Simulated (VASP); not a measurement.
Computed with LDA (Ceperley-Alder, Perdew-Zunger), VASP's LDA PAW potentials (set 64) (plane waves; VASP).

VASP ran on this input.

### KPOINTS
```
Automatic mesh
0
Gamma
5 5 7
0 0 0
```

POSCAR:
```
ZnF2
1
    4.5118644349     0.0000000000     0.0000000000
    0.0000000000     4.5118644349     0.0000000000
    0.0000000000     0.0000000000     3.0588997664
Zn F
2 4
Direct
  0.0000000000   0.0000000000   0.0000000000
  0.5000000000   0.5000000000   0.5000000000
  0.3022930353   0.3022930353   0.0000000000
  0.8022930353   0.1977069647   0.5000000000
  0.1977069647   0.8022930353   0.5000000000
  0.6977069647   0.6977069647   0.0000000000
```

**INCAR**
```
ALGO = Normal
EDIFF = 1E-6
EDIFFG = -0.02
ENCUT = 620
IBRION = 2
ISIF = 3
ISMEAR = 0
LASPH = T
LCHARG = F
LMAXMIX = 4
LREAL = F
LWAVE = F
NELM = 100
NSW = 40
PREC = Accurate
PSTRESS = 200
SIGMA = 0.05
SYSTEM = ZnF2
```

POTCAR, in this order: Zn F (LDA.64 set). Program: vasp_std.

What VASP printed:

**OSZICAR**
```
...
DAV:  11    -0.269068690306E+02    0.64300E-03   -0.27853E-03  2367   0.122E+00    0.312E-02
DAV:  12    -0.269069195433E+02   -0.50513E-04   -0.46587E-04  1614   0.188E-01    0.156E-02
DAV:  13    -0.269069149911E+02    0.45523E-05   -0.40429E-05  1789   0.211E-01    0.775E-03
DAV:  14    -0.269069151798E+02   -0.18876E-06   -0.32284E-06  1355   0.151E-02
   1 F= -.19133771E+02 E0= -.19133771E+02  d E =-.191338E+02
       N       E                     dE             d eps       ncg     rms          rms(c)
DAV:   1    -0.313900682611E+02   -0.44832E+01   -0.84911E+01  1845   0.132E+02    0.182E+01
DAV:   2    -0.266786756874E+02    0.47114E+01   -0.17910E+01  1995   0.492E+01    0.569E+00
DAV:   3    -0.263303128136E+02    0.34836E+00   -0.49465E-01  2010   0.133E+01    0.280E+00
DAV:   4    -0.262110561467E+02    0.11926E+00   -0.15482E-01  2503   0.934E+00    0.428E-01
DAV:   5    -0.262119080735E+02   -0.85193E-03   -0.44357E-02  2080   0.305E+00    0.169E-01
DAV:   6    -0.262120656070E+02   -0.15753E-03   -0.66978E-03  1719   0.629E-01    0.947E-02
DAV:   7    -0.262120848030E+02   -0.19196E-04   -0.18685E-03  2294   0.835E-01    0.756E-02
DAV:   8    -0.262119951667E+02    0.89636E-04   -0.34698E-04  2300   0.256E-01    0.299E-02
DAV:   9    -0.262119858607E+02    0.93061E-05   -0.78009E-05  1835   0.802E-02    0.439E-03
DAV:  10    -0.262119859475E+02   -0.86818E-07   -0.38502E-06  1533   0.253E-02
   2 F= -.19143343E+02 E0= -.19143343E+02  d E =-.957274E-02
       N       E                     dE             d eps       ncg     rms          rms(c)
DAV:   1    -0.277837054126E+02   -0.15717E+01   -0.19874E+01  1888   0.647E+01    0.838E+00
DAV:   2    -0.267503043868E+02    0.10334E+01   -0.34735E+00  1817   0.235E+01    0.288E+00
DAV:   3    -0.266576563380E+02    0.92648E-01   -0.15346E-01  1773   0.118E+01    0.149E+00
DAV:   4    -0.266313618484E+02    0.26294E-01   -0.45247E-02  2423   0.428E+00    0.247E-01
DAV:   5    -0.266317881686E+02   -0.42632E-03   -0.11197E-02  1579   0.118E+00    0.672E-02
DAV:   6    -0.266317584896E+02    0.29679E-04   -0.35848E-04  1834   0.249E-01    0.298E-02
DAV:   7    -0.266317796101E+02   -0.21120E-04   -0.25435E-05  2436   0.813E-02    0.298E-02
DAV:   8    -0.266317664616E+02    0.13148E-04   -0.53496E-05  2229   0.909E-02    0.379E-03
DAV:   9    -0.266317666846E+02   -0.22306E-06   -0.21917E-06  1196   0.130E-02
   3 F= -.19231995E+02 E0= -.19231995E+02  d E =-.982247E-01
       N       E                     dE             d eps       ncg     rms          rms(c)
DAV:   1    -0.266249652430E+02    0.68012E-02   -0.94116E-03  1878   0.140E+00    0.185E-01
DAV:   2    -0.266244655069E+02    0.49974E-03   -0.17606E-03  1864   0.518E-01    0.602E-02
DAV:   3    -0.266244235286E+02    0.41978E-04   -0.65457E-05  1846   0.228E-01    0.309E-02
DAV:   4    -0.266244104947E+02    0.13034E-04   -0.18680E-05  2022   0.960E-02    0.475E-03
DAV:   5    -0.266244108448E+02   -0.35007E-06   -0.72770E-06  1494   0.385E-02
   4 F= -.19231982E+02 E0= -.19231982E+02  d E =-.982117E-01
       N       E                     dE             d eps       ncg     rms          rms(c)
DAV:   1    -0.266251984656E+02   -0.78797E-03   -0.35669E-01  1488   0.473E+00    0.523E-01
DAV:   2    -0.266231534366E+02    0.20450E-02   -0.14667E-02  1789   0.146E+00    0.304E-01
DAV:   3    -0.266216159303E+02    0.15375E-02   -0.11229E-03  2378   0.468E-01    0.700E-02
DAV:   4    -0.266215695984E+02    0.46332E-04   -0.35920E-04  1916   0.174E-01    0.169E-02
DAV:   5    -0.266215693523E+02    0.24609E-06   -0.30016E-05  1642   0.549E-02    0.579E-03
DAV:   6    -0.266215691483E+02    0.20394E-06   -0.18360E-06  1163   0.158E-02
   5 F= -.19233548E+02 E0= -.19233548E+02  d E =-.156617E-02
       N       E                     dE             d eps       ncg     rms          rms(c)
DAV:   1    -0.266204786673E+02    0.10907E-02   -0.13350E-01  1488   0.290E+00    0.320E-01
DAV:   2    -0.266197112143E+02    0.76745E-03   -0.54903E-03  1796   0.896E-01    0.186E-01
DAV:   3    -0.266191357980E+02    0.57542E-03   -0.42043E-04  2364   0.286E-01    0.429E-02
DAV:   4    -0.266191182613E+02    0.17537E-04   -0.13450E-04  1934   0.107E-01    0.104E-02
DAV:   5    -0.266191181768E+02    0.84471E-07   -0.11171E-05  1635   0.338E-02    0.350E-03
DAV:   6    -0.266191181036E+02    0.73204E-07   -0.70167E-07   982   0.995E-03
   6 F= -.19233844E+02 E0= -.19233844E+02  d E =-.186162E-02
       N       E                     dE             d eps       ncg     rms          rms(c)
DAV:   1    -0.266323706233E+02   -0.13252E-01   -0.17631E-01  1488   0.369E+00    0.376E-01
DAV:   2    -0.266308485884E+02    0.15220E-02   -0.78791E-03  1761   0.942E-01    0.183E-01
DAV:   3    -0.266304078573E+02    0.44073E-03   -0.29098E-04  1975   0.394E-01    0.831E-02
DAV:   4    -0.266303122779E+02    0.95579E-04   -0.18170E-04  2267   0.151E-01    0.119E-02
DAV:   5    -0.266303126661E+02   -0.38818E-06   -0.19860E-05  1750   0.648E-02    0.484E-03
DAV:   6    -0.266303127067E+02   -0.40631E-07   -0.11615E-06   897   0.232E-02
   7 F= -.19234383E+02 E0= -.19234383E+02  d E =-.539388E-03
       N       E                     dE             d eps       ncg     rms          rms(c)
DAV:   1    -0.266369268960E+02   -0.66142E-02   -0.53860E-02  1488   0.204E+00    0.208E-01
DAV:   2    -0.266364620098E+02    0.46489E-03   -0.24085E-03  1754   0.524E-01    0.101E-01
DAV:   3    -0.266363274566E+02    0.13455E-03   -0.88450E-05  1982   0.218E-01    0.460E-02
DAV:   4    -0.266362982407E+02    0.29216E-04   -0.55725E-05  2267   0.833E-02    0.658E-03
DAV:   5    -0.266362983533E+02   -0.11265E-06   -0.60748E-06  1544   0.359E-02
   8 F= -.19234486E+02 E0= -.19234486E+02  d E =-.641751E-03
       N       E                     dE             d eps       ncg     rms          rms(c)
DAV:   1    -0.266504024489E+02   -0.14104E-01   -0.21492E-01  1488   0.407E+00    0.414E-01
DAV:   2    -0.266485651343E+02    0.18373E-02   -0.95531E-03  1747   0.104E+00    0.202E-01
DAV:   3    -0.266480292501E+02    0.53588E-03   -0.35119E-04  1975   0.433E-01    0.915E-02
DAV:   4    -0.266479133092E+02    0.11594E-03   -0.21993E-04  2260   0.167E-01    0.130E-02
DAV:   5    -0.266479138191E+02   -0.50983E-06   -0.24228E-05  1742   0.714E-02    0.533E-03
DAV:   6    -0.266479138734E+02   -0.54306E-07   -0.14543E-06  1012   0.256E-02
   9 F= -.19234352E+02 E0= -.19234352E+02  d E =-.508066E-03
       N       E                     dE             d eps       ncg     rms          rms(c)
DAV:   1    -0.266405046450E+02    0.74092E-02   -0.12648E-01  1488   0.311E+00    0.318E-01
DAV:   2    -0.266394304606E+02    0.10742E-02   -0.56997E-03  1747   0.784E-01    0.154E-01
DAV:   3    -0.266391175305E+02    0.31293E-03   -0.20068E-04  1965   0.337E-01    0.709E-02
DAV:   4    -0.266390480761E+02    0.69454E-04   -0.13232E-04  2261   0.129E-01    0.102E-02
DAV:   5    -0.266390483259E+02   -0.24980E-06   -0.14594E-05  1727   0.567E-02    0.410E-03
DAV:   6    -0.266390483597E+02   -0.33799E-07   -0.87088E-07   823   0.199E-02
  10 F= -.19234500E+02 E0= -.19234500E+02  d E =-.655588E-03
       N       E                     dE             d eps       ncg     rms          rms(c)
DAV:   1    -0.266299582164E+02    0.90901E-02   -0.14139E-01  1488   0.350E+00    0.344E-01
DAV:   2    -0.266286431057E+02    0.13151E-02   -0.85199E-03  1742   0.978E-01    0.142E-01
DAV:   3    -0.266283711629E+02    0.27194E-03   -0.21258E-04  1941   0.448E-01    0.719E-02
DAV:   4    -0.266282950094E+02    0.76154E-04   -0.16220E-04  2293   0.169E-01    0.126E-02
DAV:   5    -0.266282949789E+02    0.30482E-07   -0.21949E-05  1852   0.819E-02    0.409E-03
DAV:   6    -0.266282950221E+02   -0.43181E-07   -0.14876E-06   871   0.299E-02
  11 F= -.19234807E+02 E0= -.19234807E+02  d E =-.307649E-03
```

**OUTCAR**
```
------------------------ aborting loop because EDIFF is reached ----------------------------------------
  FORCE on cell =-STRESS in cart. coord.  units (eV):
  Direction    XX          YY          ZZ          XY          YZ          ZX
  --------------------------------------------------------------------------------------
  Total        7.3339964      7.3339964      7.3750527      0.0000000      0.0000000      0.0000000
  in kB      198.3907060    198.3907060    199.5013139      0.0000000      0.0000000      0.0000000
  external PRESSURE =      -1.2390914 kB  Pullay stress =     200.0000000 kB
  volume of cell :       59.23
      direct lattice vectors                 reciprocal lattice vectors
     4.416964441 -0.000000000  0.000000000     0.226399830  0.000000000  0.000000000
    -0.000000000  4.416964441  0.000000000     0.000000000  0.226399830  0.000000000
     0.000000000  0.000000000  3.035862827     0.000000000  0.000000000  0.329395647
 POSITION                                       TOTAL-FORCE (eV/Angst)
 -----------------------------------------------------------------------------------
     -0.00000      4.41696      0.00000        -0.000000      0.000000     -0.000000
      2.20848      2.20848      1.51793        -0.000000      0.000000     -0.000000
      1.33715      1.33715      0.00000         0.001156      0.001156      0.000000
      3.54563      0.87133      1.51793         0.001156     -0.001156     -0.000000
      0.87133      3.54563      1.51793        -0.001156      0.001156     -0.000000
      3.07981      3.07981      3.03586        -0.001156     -0.001156     -0.000000
 -----------------------------------------------------------------------------------
    total drift:                                0.000000      0.000000     -0.000000
  FREE ENERGIE OF THE ION-ELECTRON SYSTEM (eV)
  ---------------------------------------------------
  free  energy   TOTEN  =       -26.6282950221 eV

  energy  without entropy=      -26.6282950221  energy(sigma->0) =      -26.62829502
  enthalpy is  TOTEN    =       -19.2348071703 eV   P V=        7.3934878519

 reached required accuracy - stopping structural energy minimisation
```
(Selected blocks of OUTCAR.)

CONTCAR:
```
ZnF2
   1.00000000000000
     4.4169644407498545   -0.0000000000000000    0.0000000000000000
    -0.0000000000000000    4.4169644407498545    0.0000000000000000
     0.0000000000000000    0.0000000000000000    3.0358628274306971
  Zn              F
     2     4
Direct
     0.0000000000000000    1.0000000000000000    0.0000000000000000
     0.5000000000000000    0.5000000000000000    0.5000000000000000
     0.3027307807306749    0.3027307807306749    0.0000000000000000
     0.8027307807306677    0.1972692192693251    0.5000000000000000
     0.1972692192693251    0.8027307807306677    0.5000000000000000
     0.6972692192693323    0.6972692192693323    1.0000000000000000
```

**OUTCAR**
```
 val. band max:        0.4252441324   @ k =   0.0000   0.0000   0.0000

 cond. band min:       3.9803703435   @ k =   0.0000   0.0000   0.0000


 Fermi energy:         0.7254757447

 k-point     1 :       0.0000    0.0000    0.0000
  band No.  band energies     occupation
      1     -22.7282      2.00000
      2     -21.4931      2.00000
      3     -21.4931      2.00000
      4     -21.4649      2.00000
      5      -7.6472      2.00000
      6      -6.4444      2.00000
      7      -5.6884      2.00000
      8      -5.4186      2.00000
      9      -5.4186      2.00000
     10      -4.3358      2.00000
     11      -4.3140      2.00000
     12      -4.3140      2.00000
     13      -3.1881      2.00000
     14      -3.0858      2.00000
     15      -3.0506      2.00000
     16      -3.0506      2.00000
     17      -2.9956      2.00000
     18      -2.6789      2.00000
     19      -2.3198      2.00000
     20      -2.0640      2.00000
     21      -2.0640      2.00000
     22      -1.6805      2.00000
     23      -1.6456      2.00000
     24      -0.2028      2.00000
     25      -0.2028      2.00000
     26       0.4252      2.00000
     27       3.9804      0.00000
     28       9.6672      0.00000
     29       9.6672      0.00000
     30      10.3851      0.00000
     31      13.8317      0.00000

 k-point     2 :       0.2000    0.0000    0.0000
  band No.  band energies     occupation
      1     -22.6331      2.00000
      2     -21.6949      2.00000
      3     -21.4771      2.00000
      4     -21.3950      2.00000
      5      -7.4027      2.00000
      6      -6.3800      2.00000
      7      -5.5285      2.00000
      8      -5.4112      2.00000
      9      -5.3999      2.00000
     10      -4.6505      2.00000
     11      -4.5562      2.00000
     12      -4.3257      2.00000
     13      -3.3994      2.00000
     14      -3.3630      2.00000
     15      -3.0062      2.00000
     16      -2.8958      2.00000
     17      -2.8924      2.00000
...
```

Energy and stress use the plane-wave basis of the starting cell.

The compound is ZnF2 in the rutile structure. This run relaxes it under an external pressure of 20 GPa. Symmetry was kept, so distortions that lower it aren't found.
